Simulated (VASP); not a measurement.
VASP runs on Zr (hcp) share one base input (LDA (Ceperley-Alder, Perdew-Zunger), plane waves, VASP's LDA PAW potentials (set 64)) and change the settings named in each case.

INCAR:
```
ALGO=Normal
EDIFF=1E-7
ENCUT=550
ISIF=2
ISMEAR=1
LASPH=.TRUE.
LCHARG=.FALSE.
LMAXMIX=4
LREAL=.FALSE.
LWAVE=.FALSE.
NELM=100
PREC=Accurate
SIGMA=0.1
SYSTEM=Zr
```

### KPOINTS
```
Regular mesh
0
Gamma
 11 11 6
0 0 0
```

POSCAR:
```
Zr
1
    1.6150000000    -2.7972620000     0.0000000000
    1.6150000000     2.7972620000     0.0000000000
    0.0000000000     0.0000000000     5.1500000000
Zr
2
Direct
  0.3333330000   0.6666670000   0.2500000000
  0.6666670000   0.3333330000   0.7500000000
```

POTCAR, in this order: Zr_sv (LDA.64 set). Program: vasp_std.

```csv
change,E (eV/atom),P (GPa),−TS (eV),electronic steps
base run,-9.2644,-6.06,0.0017,13
"NBANDS = 13, NEDOS = 601",?,?,?,?
"NBANDS = 14, NEDOS = 601",-9.2644,-6.06,0.0017,13
"NBANDS = 16, NEDOS = 601",-9.2644,-6.06,0.0017,13
"NBANDS = 20, NEDOS = 601",-9.2644,-6.06,0.0017,13
"NBANDS = 28, NEDOS = 601",-9.2644,-6.06,0.0017,12
"NBANDS = 44, NEDOS = 601",-9.2644,-6.06,0.0017,13
"NBANDS = 76, NEDOS = 601",-9.2644,-6.06,0.0017,13
"NBANDS = 140, NEDOS = 601",-9.2644,-6.06,0.0017,13
```

What belongs in the gaps?

- NBANDS = 13, NEDOS = 601, E (eV/atom): -9.2631
- NBANDS = 13, NEDOS = 601, P (GPa): -6.13
- NBANDS = 13, NEDOS = 601, −TS (eV): 0.0013
- NBANDS = 13, NEDOS = 601, electronic steps: 15

With NBANDS = 13 there are too few bands for this metal: some partly filled states are left out, so the energy comes out too high. From 14 bands on, energy and pressure no longer change at the digits shown.

The compound is Zr in the hcp structure. The cell was not relaxed at this level.
